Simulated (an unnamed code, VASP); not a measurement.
# Cross-check of AlGaN2 between VASP and the unnamed code

One calculation is typed for both programs; each brings its own data sets. How far apart do they land? The cell is generated by rule, not measured, and may not be a known phase. The cell is taken from a series of runs on this material, whose earlier steps may have relaxed, scaled, displaced or heated it; both programs get it as it stands.

Method: plane waves, with VASP 6.6.1 beside it; PBEsol, in the unnamed code.

The structure was built from a prototype and need not be the compound's stable phase.

## Step 1: The starting structure

The structure is trigonal, space group P3m1 (No. 156). The conventional cell has a = 3.147 Å, b = 3.147 Å, c = 5.096 Å, α = 90.00°, β = 90.00°, γ = 120.00°. Ga has 4 N at 1.93 to 1.96 Å nearest. Nearest to N lie 3 Al at 1.91 Å and 1 Ga at 1.96 Å. Nearest to N lie 1 Al at 1.90 Å and 3 Ga at 1.93 Å. Nearest to Al lie 4 N at 1.90 to 1.91 Å. Farther neighbours and most contacts between anions are not listed.

## Step 2: VASP: zone-centre phonons, PBEsol

Second derivatives magnify differences that forces hide, and they need a tight electronic threshold.

Lines of VASP's logs that name or quote its potential files are left out.

INCAR

```
SYSTEM = AlGaN2
PREC = Accurate
ENCUT = 600
EDIFF = 1E-08
NELM = 120
ISMEAR = 0
SIGMA = 0.01
LREAL = .FALSE.
ALGO = Normal
GGA = PS
NBANDS = 19
LORBIT = 11
LWAVE = .FALSE.
LCHARG = .FALSE.
ISIF = 2
IBRION = 8
LEPSILON = .TRUE.
LASPH = .TRUE.
GGA_COMPAT = .FALSE.
EFERMI = MIDGAP
KPAR = 2
```

POSCAR

```
AlGaN2
1.0
    3.1466299913      0.0000000000      0.0000000000
   -1.5733149957      2.7250615088      0.0000000000
    0.0000000000      0.0000000000      5.0963581492
Ga N Al
1 2 1
Direct
    0.3333333333      0.6666666667      0.0008722270
    0.3333333333      0.6666666667      0.3855901505
    0.6666666666      0.3333333334      0.8709839717
    0.6666666666      0.3333333334      0.4985536508
```

KPOINTS

```
Automatic mesh
0
Gamma
9 9 6
0 0 0
```

PAW data sets: Ga_d, N and Al (PBE family, release 64).

Launch:

```console
$ mpirun -np 2 vasp_std
```

Numbers of over 12 decimals in the logs are rounded to 6 here.

The program printed:

```text
[banner, memory and clock lines left out]
running    2 mpi-ranks, on    1 nodes
 distrk:  each k-point on    1 cores,    2 groups
 distr:  one band on    1 cores,    1 groups

 POSCAR found type information on POSCAR GaN Al
 POSCAR found :  3 types and       4 ions
|                                                                             |
|               ----> ADVICE to this user running VASP <----                  |
|                                                                             |
|     You enforced a specific xc type in the INCAR file but a different       |
|     [... a line on the potential file left out ...]
|     I HOPE YOU KNOW WHAT YOU ARE DOING!                                     |
|                                                                             |

 LDA part: xc-table for (Slater+PW92), standard interpolation
 POSCAR, INCAR and KPOINTS ok, starting setup
 FFT: planning ... GRIDC
 FFT: planning ... GRID_SOFT
 FFT: planning ... GRID
 WAVECAR not read
 entering main loop
       N       E                     dE             d eps       ncg     rms          rms(c)
DAV:   1     0.206515799292E+03    0.20652E+03   -0.13977E+04  2421   0.224E+03
DAV:   2    -0.853914593584E+01   -0.21505E+03   -0.20423E+03  2665   0.478E+02
DAV:   3    -0.321240875482E+02   -0.23585E+02   -0.23307E+02  2707   0.131E+02
DAV:   4    -0.328765029557E+02   -0.75242E+00   -0.75049E+00  3185   0.245E+01
DAV:   5    -0.328871364622E+02   -0.10634E-01   -0.10628E-01  2835   0.278E+00    0.110E+01
DAV:   6    -0.287690560507E+02    0.41181E+01   -0.14752E+01  3591   0.542E+01    0.371E+00
DAV:   7    -0.288045719513E+02   -0.35516E-01   -0.11844E+00  2595   0.101E+01    0.269E+00
DAV:   8    -0.287768570554E+02    0.27715E-01   -0.19184E-01  3407   0.523E+00    0.912E-01
DAV:   9    -0.287620688261E+02    0.14788E-01   -0.50913E-02  3323   0.365E+00    0.349E-01
DAV:  10    -0.287621926720E+02   -0.12385E-03   -0.67671E-03  2900   0.648E-01    0.112E-01
DAV:  11    -0.287622883100E+02   -0.95638E-04   -0.31183E-04  3549   0.229E-01    0.239E-02
DAV:  12    -0.287622936610E+02   -0.53510E-05   -0.38121E-05  2796   0.746E-02    0.130E-02
DAV:  13    -0.287622946355E+02   -0.97448E-06   -0.24737E-06  2952   0.179E-02    0.915E-03
DAV:  14    -0.287622943850E+02    0.25048E-06   -0.14769E-06  3275   0.149E-02    0.329E-03
DAV:  15    -0.287622943529E+02    0.32051E-07   -0.23494E-07  3185   0.459E-03    0.142E-03
DAV:  16    -0.287622943286E+02    0.24376E-07   -0.37849E-08  2626   0.186E-03    0.510E-04
DAV:  17    -0.287622943097E+02    0.18882E-07   -0.17861E-08  2126   0.169E-03    0.277E-04
DAV:  18    -0.287622943139E+02   -0.42501E-08   -0.18063E-09  1454   0.474E-04
   1 F= -.28762294E+02 E0= -.28762294E+02  d E =0.000000E+00
 Linear response reoptimize wavefunctions to high precision
DAV:   1    -0.287622943153E+02   -0.13815E-08   -0.47408E-10  1547   0.239E-04
DAV:   2    -0.287622943153E+02    0.28194E-10   -0.12005E-10  1403   0.115E-04
 Linear response G [H, r] |phi>, progress :
  Direction:   1
       N       E                     dE             d eps       ncg     rms
RMM:   1    -0.663901023752E+02   -0.66390E+02    0.17731E+02  2762   0.293E+02
RMM:   2    -0.743189728165E+02   -0.79289E+01   -0.19479E+02  4765   0.770E+01
RMM:   3    -0.761291391537E+02   -0.18102E+01   -0.13435E+01  5065   0.232E+01
RMM:   4    -0.762379982003E+02   -0.10886E+00   -0.14399E+00  5243   0.603E+00
RMM:   5    -0.762432216438E+02   -0.52234E-02   -0.10918E-01  5276   0.169E+00
RMM:   6    -0.762460085653E+02   -0.27869E-02   -0.13915E-02  5268   0.577E-01
RMM:   7    -0.762466776431E+02   -0.66908E-03   -0.10929E-03  5382   0.205E-01
RMM:   8    -0.762467854075E+02   -0.10776E-03    0.84843E-04  5393   0.785E-02
RMM:   9    -0.762469129868E+02   -0.12758E-03    0.80125E-05  5454   0.297E-02
RMM:  10    -0.762469090017E+02    0.39851E-05    0.20680E-04  5364   0.130E-02
RMM:  11    -0.762469323044E+02   -0.23303E-04   -0.10343E-05  5165   0.620E-03
RMM:  12    -0.762469291535E+02    0.31509E-05    0.24489E-05  4649   0.372E-03
RMM:  13    -0.762469341151E+02   -0.49616E-05   -0.21860E-05  4222   0.287E-03
RMM:  14    -0.762469343249E+02   -0.20983E-06   -0.21601E-05  3947   0.260E-03
RMM:  15    -0.762469348957E+02   -0.57080E-06   -0.24695E-05  3746   0.249E-03
RMM:  16    -0.762469340251E+02    0.87067E-06   -0.38668E-06  3555   0.245E-03
RMM:  17    -0.762469329952E+02    0.10298E-05    0.55800E-05  3432   0.245E-03
 Linear response G [H, r] |phi>, progress :
  Direction:   2
       N       E                     dE             d eps       ncg     rms
RMM:   1    -0.653702783473E+02   -0.65370E+02    0.16044E+02  2802   0.294E+02
RMM:   2    -0.746555670292E+02   -0.92853E+01   -0.17989E+02  4749   0.759E+01
RMM:   3    -0.762630398589E+02   -0.16075E+01   -0.11501E+01  5053   0.229E+01
[...]
RMM:   3    -0.172325716024E+00   -0.18161E-03   -0.21902E-03  4853   0.380E-01    0.455E-02
RMM:   4    -0.171820069825E+00    0.50565E-03   -0.30175E-04  4996   0.132E-01    0.151E-02
RMM:   5    -0.171693586608E+00    0.12648E-03   -0.57177E-05  5090   0.509E-02    0.511E-03
RMM:   6    -0.171705079750E+00   -0.11493E-04   -0.63329E-06  4949   0.174E-02    0.226E-03
RMM:   7    -0.171708458948E+00   -0.33792E-05    0.86469E-07  5274   0.662E-03    0.596E-04
[...]
RMM:   7    -0.247942401669E+00    0.82263E-05   -0.31036E-07  4647   0.532E-03    0.102E-03
RMM:   8    -0.247936535306E+00    0.58664E-05   -0.51308E-08  4883   0.187E-03    0.464E-04
RMM:   9    -0.247934850969E+00    0.16843E-05   -0.92262E-09  5002   0.570E-04    0.157E-04
RMM:  10    -0.247934465685E+00    0.38528E-06   -0.10384E-08  4907   0.289E-04    0.389E-05
RMM:  11    -0.247934494199E+00   -0.28514E-07   -0.96540E-09  5020   0.141E-04    0.176E-05
RMM:  12    -0.247934544074E+00   -0.49875E-07   -0.96245E-09  5097   0.991E-05    0.710E-06
RMM:  13    -0.247934572595E+00   -0.28521E-07   -0.13423E-08  5079   0.793E-05    0.153E-06
RMM:  14    -0.247934571275E+00    0.13199E-08   -0.23759E-08  5291   0.718E-05    0.847E-07
 first order change of Fermi-energy  -0.58377E+00
 force on displaced ion       2 direction 3 :  -0.000   0.000 -17.492
 Born effective charge ion    2 direction 3 :   0.000  -0.000  -2.715
 Linear response progress:
  Degree of freedom:   5/  8
       N       E                     dE             d eps       ncg     rms          rms(c)
RMM:   1    -0.237024444544E+00   -0.23702E+00    0.12571E-01 23031   0.377E+00
RMM:   2    -0.230549187393E+00    0.64753E-02   -0.13309E-02 16909   0.996E-01    0.142E-01
RMM:   3    -0.231684307778E+00   -0.11351E-02   -0.17947E-03 19285   0.335E-01    0.702E-02
RMM:   4    -0.232976090473E+00   -0.12918E-02   -0.51772E-04 19153   0.152E-01    0.164E-02
RMM:   5    -0.233055283811E+00   -0.79193E-04   -0.24343E-05 19335   0.388E-02    0.311E-03
RMM:   6    -0.232997306251E+00    0.57978E-04   -0.19708E-06 19590   0.116E-02    0.134E-03
RMM:   7    -0.232987242942E+00    0.10063E-04   -0.12174E-07 19394   0.276E-03    0.168E-04
RMM:   8    -0.232985211341E+00    0.20316E-05   -0.26585E-08 19971   0.857E-04    0.559E-05
RMM:   9    -0.232984886514E+00    0.32483E-06   -0.22753E-08 20593   0.289E-04    0.791E-06
RMM:  10    -0.232984742914E+00    0.14360E-06    0.12225E-08 20622   0.140E-04    0.346E-06
RMM:  11    -0.232984759552E+00   -0.16638E-07   -0.29022E-08 20896   0.910E-05    0.146E-06
RMM:  12    -0.232984748262E+00    0.11290E-07   -0.33069E-08 20733   0.766E-05    0.375E-07
RMM:  13    -0.232984752478E+00   -0.42163E-08   -0.51839E-08 17914   0.719E-05    0.255E-07
 first order change of Fermi-energy   0.49624E+00
 force on displaced ion       3 direction 1 : -13.870   0.000   0.000
 Born effective charge ion    3 direction 1 :  -2.645   0.000  -0.000
 Linear response progress:
  Degree of freedom:   6/  8
       N       E                     dE             d eps       ncg     rms          rms(c)
RMM:   1    -0.251223390446E+00   -0.25122E+00    0.20310E-01  5559   0.325E+00
RMM:   2    -0.249315426191E+00    0.19080E-02   -0.97754E-03  4306   0.813E-01    0.162E-01
RMM:   3    -0.250005605057E+00   -0.69018E-03   -0.21363E-03  4702   0.325E-01    0.761E-02
RMM:   4    -0.251046714580E+00   -0.10411E-02   -0.68291E-04  4811   0.150E-01    0.230E-02
RMM:   5    -0.251218543630E+00   -0.17183E-03   -0.32136E-05  4883   0.447E-02    0.893E-03
RMM:   6    -0.251276572499E+00   -0.58029E-04   -0.39646E-06  5058   0.155E-02    0.214E-03
RMM:   7    -0.251280156836E+00   -0.35843E-05   -0.45141E-07  4741   0.597E-03    0.879E-04
RMM:   8    -0.251273566177E+00    0.65907E-05   -0.45357E-08  4949   0.183E-03    0.478E-04
RMM:   9    -0.251271572418E+00    0.19938E-05   -0.15239E-08  5056   0.680E-04    0.141E-04
RMM:  10    -0.251271522191E+00    0.50228E-07   -0.13738E-08  5059   0.287E-04    0.391E-05
RMM:  11    -0.251271768285E+00   -0.24609E-06   -0.89146E-09  5034   0.146E-04    0.224E-05
RMM:  12    -0.251271693882E+00    0.74403E-07   -0.45966E-09  5314   0.957E-05    0.778E-06
RMM:  13    -0.251271689697E+00    0.41845E-08   -0.68737E-08  5057   0.723E-05    0.307E-06
 first order change of Fermi-energy   0.16580E+00
 force on displaced ion       3 direction 3 :  -0.000   0.000 -19.506
 Born effective charge ion    3 direction 3 :   0.000  -0.000  -2.679
 Linear response progress:
  Degree of freedom:   7/  8
       N       E                     dE             d eps       ncg     rms          rms(c)
RMM:   1    -0.665229743912E-02   -0.66523E-02    0.21921E-04 21954   0.698E-01
RMM:   2    -0.576162123074E-02    0.89068E-03   -0.81230E-04 17506   0.220E-01    0.837E-02
RMM:   3    -0.565948856436E-02    0.10213E-03   -0.14261E-04 19549   0.797E-02    0.468E-02
RMM:   4    -0.565850389539E-02    0.98467E-06   -0.60889E-05 18215   0.467E-02    0.888E-03
RMM:   5    -0.565641195953E-02    0.20919E-05   -0.32572E-06 19869   0.144E-02    0.284E-03
RMM:   6    -0.565335583474E-02    0.30561E-05   -0.36983E-07 19318   0.422E-03    0.964E-04
RMM:   7    -0.565151316104E-02    0.18427E-05   -0.69877E-08 19995   0.142E-03    0.161E-04
RMM:   8    -0.565165496533E-02   -0.14180E-06   -0.22860E-08 20388   0.446E-04    0.164E-04
RMM:   9    -0.565163048633E-02    0.24479E-07   -0.81819E-09 20762   0.118E-04    0.657E-05
RMM:  10    -0.565165142475E-02   -0.20938E-07   -0.36273E-10 20464   0.404E-05    0.333E-06
RMM:  11    -0.565164499305E-02    0.64317E-08   -0.42100E-10 20363   0.203E-05    0.383E-06
 first order change of Fermi-energy   0.18328E+00
 force on displaced ion       4 direction 1 : -14.724  -0.000  -0.000
 Born effective charge ion    4 direction 1 :   2.496  -0.000   0.000
 Linear response progress:
  Degree of freedom:   8/  8
       N       E                     dE             d eps       ncg     rms          rms(c)
RMM:   1    -0.145874118183E-01   -0.14587E-01    0.34625E-02  5511   0.146E+00
RMM:   2    -0.113475674712E-01    0.32398E-02   -0.30536E-03  4424   0.558E-01    0.114E-01
RMM:   3    -0.111128972294E-01    0.23467E-03   -0.59811E-04  4620   0.248E-01    0.502E-02
RMM:   4    -0.110300472391E-01    0.82850E-04   -0.15016E-04  5005   0.901E-02    0.254E-02
RMM:   5    -0.109861834797E-01    0.43864E-04   -0.41014E-05  4979   0.426E-02    0.614E-03
RMM:   6    -0.109782858216E-01    0.78977E-05   -0.55535E-06  5020   0.138E-02    0.201E-03
RMM:   7    -0.109760088906E-01    0.22769E-05   -0.79928E-07  5055   0.435E-03    0.740E-04
RMM:   8    -0.109763701751E-01   -0.36128E-06   -0.47304E-08  5066   0.144E-03    0.279E-04
RMM:   9    -0.109763700402E-01    0.13491E-09   -0.34370E-08  4943   0.453E-04    0.115E-04
 first order change of Fermi-energy  -0.13406E+01
 force on displaced ion       4 direction 3 :  -0.000   0.000 -21.107
 Born effective charge ion    4 direction 3 :   0.000   0.000   2.802
 Born effective charges drift removed
 Linear response finished
```

(Part 1 of 3 ends here.)

[Lines on the potential files, build, host, timing and source positions are cut from VASP's logs without a mark.]

[Logs are printed without paths, hosts, clocks, repeated set-up lines and the standing remarks that a program may print on its own settings, such as how far it seeks lower states.]

[Hosts, paths, dates, database ids (printed as entryN), source tags and the programs' standing remarks are cut or masked in the printed files.]

[VASP runs that did not converge can be left out without a line of their own.]
